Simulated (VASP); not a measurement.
# SrTiO3 in VASP: how settings move the PBE single point

The PBE single point of SrTiO3, cubic perovskite, under +4.0 % biaxial strain in x and y, free along z is repeated with altered inputs. Which of them can be trusted?

Code: VASP 6.6.1. PAW datasets, plane waves. The values are computed, spin-unpolarised, and not measurements.

## (1) The structure to begin with

The cell comes from an earlier relaxation with r2SCAN in another program, then strained, with the atoms relaxed again.

It is tetragonal, P4/mmm (No. 123); a = 4.063 Å, c = 3.824 Å in the conventional setting, 12.62 Å³ an atom. Near Sr stand 12 O at 2.79–2.87 Å; near Ti stand 6 O at 1.91–2.03 Å; near O stand 2 Ti at 1.91 Å; near O stand 2 Ti at 2.03 Å and 4 Sr at 2.79 Å.

Coordinates:

```
CELL_PARAMETERS angstrom
4.06313 0.00000 0.00000
0.00000 4.06313 0.00000
0.00000 0.00000 3.82356
ATOMIC_POSITIONS crystal
Sr 0.00000 0.00000 0.00000
Ti 0.50000 0.50000 0.50000
O 0.50000 0.50000 0.00000
O 0.50000 0.00000 0.50000
O 0.00000 0.50000 0.50000
```

## (2) Reference

The input, INCAR:

```
ENCUT = 520.000000
SIGMA = 0.020000
EDIFF = 1.00e-07
GGA = PE
PREC = Accurate
IBRION = -1
ISIF = 2
ISMEAR = -1
NBANDS = 28
NELM = 120
NSW = 0
LASPH = .TRUE.
LCHARG = .FALSE.
LWAVE = .FALSE.
LREAL = .FALSE.
```

The input, KPOINTS:

```
KPOINTS created by Atomic Simulation Environment
0
Gamma
6 6 6
0 0 0
```

The input, POSCAR:

```
Sr Ti O
 1.0000000000000000
     4.0631255615999997    0.0000000000000000    0.0000000000000000
     0.0000000000000000    4.0631255615999997    0.0000000000000000
     0.0000000000000000    0.0000000000000000    3.8235624553999998
 Sr  Ti  O
   1   1   3
Cartesian
  0.0000000000000000  0.0000000000000000  0.0000000000000000
  2.0315627807999999  2.0315627807999999  1.9117812277000004
  2.0315627807999999  2.0315627807999999  0.0000000000000000
  2.0315627807999999  0.0000000000000000  1.9117812277000004
  0.0000000000000000  2.0315627807999999  1.9117812277000004
```

A file KPOINTS_OPT adds named points for the levels; it doesn't enter the self-consistent loop.

Potentials: the recommended PBE PAW datasets, 40 valence electrons.

Launch:

```
> mpirun -np 1 vasp_std
```

The closing lines of the self-consistent loop in OSZICAR:

```text
DAV:  17    -0.399781512601E+02    0.11320E-05   -0.45765E-06  2692   0.234E-02    0.354E-03
DAV:  18    -0.399781511975E+02    0.62644E-07   -0.10276E-06  3220   0.899E-03    0.228E-03
DAV:  19    -0.399781512505E+02   -0.53014E-07   -0.20407E-07  1892   0.384E-03
   1 F= -.39978151E+02 E0= -.39978151E+02  d E =-.220826E-14
```

Run time: 64 s. Hardware: 1 MPI rank of Intel Xeon Platinum 8488C, shared host; peak memory 0.25 GiB.

Values of the reference: energy (σ→0) -39.9782 eV, pressure -3.96 GPa, gap on the mesh 1.67 eV.

## (3) Try 1

The input, INCAR:

```
ENCUT = 520.000000
SIGMA = 0.020000
EDIFF = 1.00e-07
GGA = PE
IBRION = -1
ISIF = 2
ISMEAR = -1
NBANDS = 28
NSW = 0
LCHARG = .FALSE.
LWAVE = .FALSE.
LREAL = .FALSE.
LDAU = .TRUE.
LDAUTYPE = 2
LDAUL = -1 2 -1
LDAUU = 0 6.0 0
LDAUJ = 0 0 0
LMAXMIX = 4
LASPH = .FALSE.
PREC = High
NELM = 65
```

KPOINTS is that of step 2.

POSCAR is that of step 2.

Launch:

```
> mpirun -np 1 vasp_std
```

Printed to the terminal (iteration lines stand in OSZICAR):

```text
POSCAR found type information on POSCAR SrTiO
 POSCAR found :  3 types and       5 ions
 LDA part: xc-table for (Slater+PW92), standard interpolation
 POSCAR, INCAR and KPOINTS ok, starting setup
 FFT: planning ... GRIDC
 FFT: planning ... GRID_SOFT
 FFT: planning ... GRID
 WAVECAR not read
 entering main loop
```

OSZICAR:

```text
N       E                     dE             d eps       ncg     rms          rms(c)
DAV:   1     0.433208561291E+03    0.43321E+03   -0.21215E+04  2240   0.157E+03
DAV:   2    -0.547503588732E+01   -0.43868E+03   -0.42202E+03  2664   0.433E+02
DAV:   3    -0.460843033251E+02   -0.40609E+02   -0.40355E+02  3112   0.131E+02
DAV:   4    -0.479168248654E+02   -0.18325E+01   -0.18281E+01  3412   0.241E+01
DAV:   5    -0.479714033891E+02   -0.54579E-01   -0.54566E-01  3196   0.327E+00    0.252E+01
DAV:   6    -0.357642244476E+02    0.12207E+02   -0.55632E+01  3336   0.642E+01    0.134E+01
DAV:   7    -0.360512036677E+02   -0.28698E+00   -0.60238E+00  2920   0.127E+01    0.955E+00
DAV:   8    -0.361181799967E+02   -0.66976E-01   -0.19727E+00  2760   0.102E+01    0.309E+00
DAV:   9    -0.360444222015E+02    0.73758E-01   -0.28577E-01  2824   0.418E+00    0.967E-01
DAV:  10    -0.360446770938E+02   -0.25489E-03   -0.92313E-02  3004   0.239E+00    0.273E-01
DAV:  11    -0.360440261935E+02    0.65090E-03   -0.76299E-03  2764   0.610E-01    0.140E-01
DAV:  12    -0.360440440504E+02   -0.17857E-04   -0.34357E-04  2864   0.166E-01    0.838E-02
DAV:  13    -0.360441061879E+02   -0.62137E-04   -0.19243E-04  2660   0.994E-02    0.222E-02
DAV:  14    -0.360441037159E+02    0.24720E-05   -0.42673E-05  2964   0.661E-02    0.121E-02
DAV:  15    -0.360441050561E+02   -0.13402E-05   -0.86219E-06  2716   0.313E-02    0.656E-03
DAV:  16    -0.360441047119E+02    0.34413E-06   -0.13473E-06  3020   0.121E-02    0.357E-03
DAV:  17    -0.360441047719E+02   -0.60003E-07   -0.37626E-07  2336   0.408E-03
   1 F= -.36044105E+02 E0= -.36044105E+02  d E =-.399724E-10
```

From OUTCAR:

```text
k-points           NKPTS =     40   k-points in BZ     NKDIM =     40   number of bands    NBANDS=     28

   NELECT =      40.0000    total number of electrons

   dimension x,y,z NGX =    30 NGY =   30 NGZ =   28
   dimension x,y,z NGXF=    48 NGYF=   48 NGZF=   40

  energy-cutoff  :      520.00
  volume of cell :       63.12
      direct lattice vectors                 reciprocal lattice vectors
     4.063125562  0.000000000  0.000000000     0.246115948  0.000000000  0.000000000
     0.000000000  4.063125562  0.000000000     0.000000000  0.246115948  0.000000000
     0.000000000  0.000000000  3.823562455     0.000000000  0.000000000  0.261536201

 k-points in reciprocal lattice and weights: KPOINTS created by Atomic Simulation Env
   0.00000000  0.00000000  0.00000000       0.005
   0.16666667  0.00000000  0.00000000       0.019
   0.33333333  0.00000000  0.00000000       0.019
   0.50000000  0.00000000  0.00000000       0.009
   0.16666667  0.16666667  0.00000000       0.019
   0.33333333  0.16666667  0.00000000       0.037
   0.50000000  0.16666667  0.00000000       0.019
   0.33333333  0.33333333  0.00000000       0.019
[... 32 more k-points ...]

 E-fermi :   4.3126

 k-point     1 :       0.0000    0.0000    0.0000
  band No.  band energies     occupation
      1     -54.3939      2.00000
      2     -30.5444      2.00000
      3     -30.5326      2.00000
      4     -30.5326      2.00000
      5     -29.0668      2.00000
      6     -13.4869      2.00000
      7     -12.4734      2.00000
      8     -12.2558      2.00000
      9     -11.0680      2.00000
     10     -11.0680      2.00000
     11     -10.9953      2.00000
     12       0.8506      2.00000
     13       0.8506      2.00000
     14       1.1306      2.00000
     15       2.7466      2.00000
     16       2.7466      2.00000
     17       2.9597      2.00000
     18       3.4252      2.00000
     19       3.4252      2.00000
     20       3.4649      2.00000
     21       6.3885      0.00000
     22       6.4648      0.00000
     23       6.4648      0.00000
     24       7.7841      0.00000
     25       7.9410      0.00000
     26       8.9372      0.00000
     27       9.4804      0.00000
     28       9.6146      0.00000

[... the tables of k-points 2 to 40 left out ...]

  Total       -1.5962396     -1.5962396      4.3032814      0.0000000      0.0000000      0.0000000
  in kB      -40.5153875    -40.5153875    109.2249007      0.0000000      0.0000000      0.0000000
  external PRESSURE =       9.3980419 kB  Pullay stress =       0.0000000 kB

 POSITION                                       TOTAL-FORCE (eV/Angst)
 -----------------------------------------------------------------------------------
      0.00000      0.00000      0.00000         0.000000      0.000000      0.000000
      2.03156      2.03156      1.91178         0.000000      0.000000      0.000000
      2.03156      2.03156      0.00000         0.000000      0.000000      0.000000
      2.03156      0.00000      1.91178         0.000000      0.000000      0.000000
      0.00000      2.03156      1.91178         0.000000      0.000000      0.000000
 -----------------------------------------------------------------------------------
    total drift:                                0.000000     -0.000000     -0.000000

  FREE ENERGIE OF THE ION-ELECTRON SYSTEM (eV)
  ---------------------------------------------------
  free  energy   TOTEN  =       -36.0441047719 eV

  energy  without entropy=      -36.0441047719  energy(sigma->0) =      -36.04410477
```

Wall time 52 s (1 MPI rank of Intel Xeon Platinum 8488C, shared host); peak memory 0.19 GiB.

Changed: LDAU = .TRUE., LDAUTYPE = 2, LDAUL = -1 2 -1, LDAUU = 0 6.0 0, LDAUJ = 0 0 0, LMAXMIX = 4, LASPH = .FALSE., PREC = High, NELM = 65. The run ends normally. Its total energy is on another scale than the reference's; the pressure goes from -4.0 to 0.9 GPa, the gap on the mesh goes from 1.67 to 2.47 eV.

## (4) Try 2

The input, INCAR:

```
ENCUT = 520.000000
EDIFF = 1.00e-07
GGA = PE
PREC = Accurate
IBRION = -1
ISIF = 2
NBANDS = 28
NSW = 0
LASPH = .TRUE.
LCHARG = .FALSE.
LWAVE = .FALSE.
LREAL = .FALSE.
ISMEAR = 2
SIGMA = 0.005
NELM = 65
```

KPOINTS is that of step 2.

POSCAR is that of step 2.

Launch:

```
> mpirun -np 1 vasp_std
```

Standard output, without the iteration lines:

```text
POSCAR found type information on POSCAR SrTiO
 POSCAR found :  3 types and       5 ions
 LDA part: xc-table for (Slater+PW92), standard interpolation
 POSCAR, INCAR and KPOINTS ok, starting setup
 FFT: planning ... GRIDC
 FFT: planning ... GRID_SOFT
 FFT: planning ... GRID
 WAVECAR not read
 entering main loop
```

OSZICAR:

```text
N       E                     dE             d eps       ncg     rms          rms(c)
DAV:   1     0.426170882175E+03    0.42617E+03   -0.21267E+04  2240   0.157E+03
DAV:   2    -0.522050749177E+01   -0.43139E+03   -0.41413E+03  2560   0.430E+02
DAV:   3    -0.485134160610E+02   -0.43293E+02   -0.42957E+02  3112   0.133E+02
DAV:   4    -0.504651353564E+02   -0.19517E+01   -0.19468E+01  3376   0.246E+01
DAV:   5    -0.505196369214E+02   -0.54502E-01   -0.54492E-01  3184   0.327E+00    0.250E+01
DAV:   6    -0.401607569506E+02    0.10359E+02   -0.54840E+01  3188   0.627E+01    0.136E+01
DAV:   7    -0.401151230575E+02    0.45634E-01   -0.92057E+00  3016   0.226E+01    0.101E+01
DAV:   8    -0.399929593204E+02    0.12216E+00   -0.12587E+00  2780   0.110E+01    0.365E+00
DAV:   9    -0.399994597221E+02   -0.65004E-02   -0.24968E-01  2780   0.345E+00    0.138E+00
DAV:  10    -0.399801061622E+02    0.19354E-01   -0.80123E-02  2804   0.246E+00    0.506E-01
DAV:  11    -0.399784035657E+02    0.17026E-02   -0.11836E-02  3432   0.119E+00    0.182E-01
DAV:  12    -0.399782759219E+02    0.12764E-03   -0.12325E-03  2640   0.278E-01    0.122E-01
DAV:  13    -0.399781929268E+02    0.82995E-04   -0.20539E-04  3184   0.177E-01    0.853E-02
DAV:  14    -0.399781502192E+02    0.42708E-04   -0.48059E-04  2812   0.216E-01    0.253E-02
DAV:  15    -0.399781526957E+02   -0.24765E-05   -0.57182E-05  2824   0.698E-02    0.154E-02
DAV:  16    -0.399781523921E+02    0.30361E-06   -0.78768E-06  3128   0.292E-02    0.147E-02
DAV:  17    -0.399781512601E+02    0.11320E-05   -0.45765E-06  2692   0.234E-02    0.354E-03
DAV:  18    -0.399781511973E+02    0.62759E-07   -0.10276E-06  3220   0.899E-03    0.228E-03
DAV:  19    -0.399781512505E+02   -0.53110E-07   -0.20407E-07  1892   0.384E-03
   1 F= -.39978151E+02 E0= -.39978151E+02  d E =0.000000E+00
```

From OUTCAR:

```text
k-points           NKPTS =     40   k-points in BZ     NKDIM =     40   number of bands    NBANDS=     28

   NELECT =      40.0000    total number of electrons

   dimension x,y,z NGX =    30 NGY =   30 NGZ =   28
   dimension x,y,z NGXF=    60 NGYF=   60 NGZF=   56

  energy-cutoff  :      520.00
  volume of cell :       63.12
      direct lattice vectors                 reciprocal lattice vectors
     4.063125562  0.000000000  0.000000000     0.246115948  0.000000000  0.000000000
     0.000000000  4.063125562  0.000000000     0.000000000  0.246115948  0.000000000
     0.000000000  0.000000000  3.823562455     0.000000000  0.000000000  0.261536201

 k-points in reciprocal lattice and weights: KPOINTS created by Atomic Simulation Env
   0.00000000  0.00000000  0.00000000       0.005
   0.16666667  0.00000000  0.00000000       0.019
   0.33333333  0.00000000  0.00000000       0.019
   0.50000000  0.00000000  0.00000000       0.009
   0.16666667  0.16666667  0.00000000       0.019
   0.33333333  0.16666667  0.00000000       0.037
   0.50000000  0.16666667  0.00000000       0.019
   0.33333333  0.33333333  0.00000000       0.019
[... 32 more k-points ...]

 E-fermi :   3.8713

 k-point     1 :       0.0000    0.0000    0.0000
  band No.  band energies     occupation
      1     -52.9887      2.00000
      2     -29.2735      2.00000
      3     -29.2304      2.00000
      4     -29.1929      2.00000
      5     -29.1929      2.00000
      6     -13.6019      2.00000
      7     -12.6697      2.00000
      8     -12.4575      2.00000
      9     -11.2669      2.00000
     10     -11.2669      2.00000
     11     -11.1971      2.00000
     12       0.8187      2.00000
     13       0.8187      2.00000
     14       1.1272      2.00000
     15       2.5653      2.00000
     16       2.5653      2.00000
     17       2.7748      2.00000
     18       3.3064      2.00000
     19       3.3064      2.00000
     20       3.3483      2.00000
     21       5.3855      0.00000
     22       5.4866      0.00000
     23       5.4866      0.00000
     24       7.3896      0.00000
     25       7.7792      0.00000
     26       8.7712      0.00000
     27       9.3164      0.00000
     28       9.4954      0.00000

[... the tables of k-points 2 to 40 left out ...]

  Total       -3.2355097     -3.2355097      1.7961417      0.0000000      0.0000000      0.0000000
  in kB      -82.1229648    -82.1229648     45.5892568      0.0000000      0.0000000      0.0000000
  external PRESSURE =     -39.5522243 kB  Pullay stress =       0.0000000 kB

 POSITION                                       TOTAL-FORCE (eV/Angst)
 -----------------------------------------------------------------------------------
      0.00000      0.00000      0.00000         0.000000      0.000000      0.000000
      2.03156      2.03156      1.91178         0.000000      0.000000      0.000000
      2.03156      2.03156      0.00000         0.000000      0.000000      0.000000
      2.03156      0.00000      1.91178         0.000000      0.000000      0.000000
      0.00000      2.03156      1.91178         0.000000      0.000000      0.000000
 -----------------------------------------------------------------------------------
    total drift:                                0.000000      0.000000     -0.000000

  FREE ENERGIE OF THE ION-ELECTRON SYSTEM (eV)
  ---------------------------------------------------
  free  energy   TOTEN  =       -39.9781512505 eV

  energy  without entropy=      -39.9781512505  energy(sigma->0) =      -39.97815125
```

Wall time 71 s (1 MPI rank of Intel Xeon Platinum 8488C, shared host); peak memory 0.21 GiB.

Changed: ISMEAR = 2, SIGMA = 0.005, NELM = 65. VASP runs to the end. Against the reference the energy moves by less than 0.1 meV/atom.

## (5) Try 3

Changes to INCAR since step 2:

```diff
@@ -9,3 +9,2 @@
 NBANDS = 28
-NELM = 120
 NSW = 0
@@ -15 +14,8 @@
 LREAL = .FALSE.
+LDAU = .TRUE.
+LDAUTYPE = 2
+LDAUL = -1 2 -1
+LDAUU = 0 6.0 0
+LDAUJ = 0 0 0
+LMAXMIX = 4
+NELM = 55
```

KPOINTS is that of step 2.

POSCAR is that of step 2.

Launch:

```
> mpirun -np 1 vasp_std
```

Printed to the terminal (iteration lines stand in OSZICAR):

```text
POSCAR found type information on POSCAR SrTiO
 POSCAR found :  3 types and       5 ions
 LDA part: xc-table for (Slater+PW92), standard interpolation
 POSCAR, INCAR and KPOINTS ok, starting setup
 FFT: planning ... GRIDC
 FFT: planning ... GRID_SOFT
 FFT: planning ... GRID
 WAVECAR not read
 entering main loop
```

OSZICAR:

```text
N       E                     dE             d eps       ncg     rms          rms(c)
DAV:   1     0.433208810424E+03    0.43321E+03   -0.21215E+04  2240   0.157E+03
DAV:   2    -0.547465839621E+01   -0.43868E+03   -0.42202E+03  2664   0.433E+02
DAV:   3    -0.460839457862E+02   -0.40609E+02   -0.40355E+02  3112   0.131E+02
DAV:   4    -0.479164721238E+02   -0.18325E+01   -0.18281E+01  3412   0.241E+01
DAV:   5    -0.479710507601E+02   -0.54579E-01   -0.54566E-01  3196   0.327E+00    0.252E+01
DAV:   6    -0.357641191243E+02    0.12207E+02   -0.55630E+01  3336   0.642E+01    0.134E+01
DAV:   7    -0.360517145465E+02   -0.28760E+00   -0.60235E+00  2920   0.127E+01    0.955E+00
DAV:   8    -0.361190635352E+02   -0.67349E-01   -0.19734E+00  2760   0.102E+01    0.309E+00
DAV:   9    -0.360453429188E+02    0.73721E-01   -0.28562E-01  2824   0.418E+00    0.968E-01
DAV:  10    -0.360456658815E+02   -0.32296E-03   -0.92342E-02  3004   0.239E+00    0.273E-01
DAV:  11    -0.360450163191E+02    0.64956E-03   -0.76336E-03  2772   0.610E-01    0.141E-01
DAV:  12    -0.360450362478E+02   -0.19929E-04   -0.34232E-04  2856   0.165E-01    0.839E-02
DAV:  13    -0.360450998602E+02   -0.63612E-04   -0.19273E-04  2660   0.993E-02    0.221E-02
DAV:  14    -0.360450974843E+02    0.23760E-05   -0.42292E-05  2948   0.658E-02    0.121E-02
DAV:  15    -0.360450987970E+02   -0.13127E-05   -0.85722E-06  2708   0.313E-02    0.656E-03
DAV:  16    -0.360450984600E+02    0.33695E-06   -0.13581E-06  3004   0.121E-02    0.358E-03
DAV:  17    -0.360450985137E+02   -0.53641E-07   -0.37337E-07  2316   0.404E-03
   1 F= -.36045099E+02 E0= -.36045099E+02  d E =-.381154E-10
```

OUTCAR, selected sections:

```text
k-points           NKPTS =     40   k-points in BZ     NKDIM =     40   number of bands    NBANDS=     28

   NELECT =      40.0000    total number of electrons

   dimension x,y,z NGX =    30 NGY =   30 NGZ =   28
   dimension x,y,z NGXF=    60 NGYF=   60 NGZF=   56

  energy-cutoff  :      520.00
  volume of cell :       63.12
      direct lattice vectors                 reciprocal lattice vectors
     4.063125562  0.000000000  0.000000000     0.246115948  0.000000000  0.000000000
     0.000000000  4.063125562  0.000000000     0.000000000  0.246115948  0.000000000
     0.000000000  0.000000000  3.823562455     0.000000000  0.000000000  0.261536201

 k-points in reciprocal lattice and weights: KPOINTS created by Atomic Simulation Env
   0.00000000  0.00000000  0.00000000       0.005
   0.16666667  0.00000000  0.00000000       0.019
   0.33333333  0.00000000  0.00000000       0.019
   0.50000000  0.00000000  0.00000000       0.009
   0.16666667  0.16666667  0.00000000       0.019
   0.33333333  0.16666667  0.00000000       0.037
   0.50000000  0.16666667  0.00000000       0.019
   0.33333333  0.33333333  0.00000000       0.019
[... 32 more k-points ...]

 E-fermi :   4.3124

 k-point     1 :       0.0000    0.0000    0.0000
  band No.  band energies     occupation
      1     -54.3924      2.00000
      2     -30.5438      2.00000
      3     -30.5313      2.00000
      4     -30.5313      2.00000
      5     -29.0671      2.00000
      6     -13.4869      2.00000
      7     -12.4736      2.00000
      8     -12.2557      2.00000
      9     -11.0682      2.00000
     10     -11.0682      2.00000
     11     -10.9955      2.00000
     12       0.8517      2.00000
     13       0.8517      2.00000
     14       1.1300      2.00000
     15       2.7464      2.00000
     16       2.7464      2.00000
     17       2.9580      2.00000
     18       3.4266      2.00000
     19       3.4266      2.00000
     20       3.4639      2.00000
     21       6.3918      0.00000
     22       6.4681      0.00000
     23       6.4681      0.00000
     24       7.7800      0.00000
     25       7.9362      0.00000
     26       8.9372      0.00000
     27       9.4803      0.00000
     28       9.6144      0.00000

[... the tables of k-points 2 to 40 left out ...]

  Total       -1.5945454     -1.5945454      4.2957893      0.0000000      0.0000000      0.0000000
  in kB      -40.4723856    -40.4723856    109.0347368      0.0000000      0.0000000      0.0000000
  external PRESSURE =       9.3633219 kB  Pullay stress =       0.0000000 kB

 POSITION                                       TOTAL-FORCE (eV/Angst)
 -----------------------------------------------------------------------------------
      0.00000      0.00000      0.00000         0.000000      0.000000      0.000000
      2.03156      2.03156      1.91178         0.000000      0.000000      0.000000
      2.03156      2.03156      0.00000         0.000000      0.000000      0.000000
      2.03156      0.00000      1.91178         0.000000      0.000000      0.000000
      0.00000      2.03156      1.91178         0.000000      0.000000      0.000000
 -----------------------------------------------------------------------------------
    total drift:                                0.000000      0.000000     -0.000000

  FREE ENERGIE OF THE ION-ELECTRON SYSTEM (eV)
  ---------------------------------------------------
  free  energy   TOTEN  =       -36.0450985137 eV

  energy  without entropy=      -36.0450985136  energy(sigma->0) =      -36.04509851
```

Wall time 69 s (1 MPI rank of Intel Xeon Platinum 8488C, shared host); peak memory 0.21 GiB.

Changed: LDAU = .TRUE., LDAUTYPE = 2, LDAUL = -1 2 -1, LDAUU = 0 6.0 0, LDAUJ = 0 0 0, LMAXMIX = 4, NELM = 55. VASP runs to the end. Its total energy is on another scale than the reference's; the pressure goes from -4.0 to 0.9 GPa, the gap on the mesh goes from 1.67 to 2.47 eV.

[end of part 1 of 2]
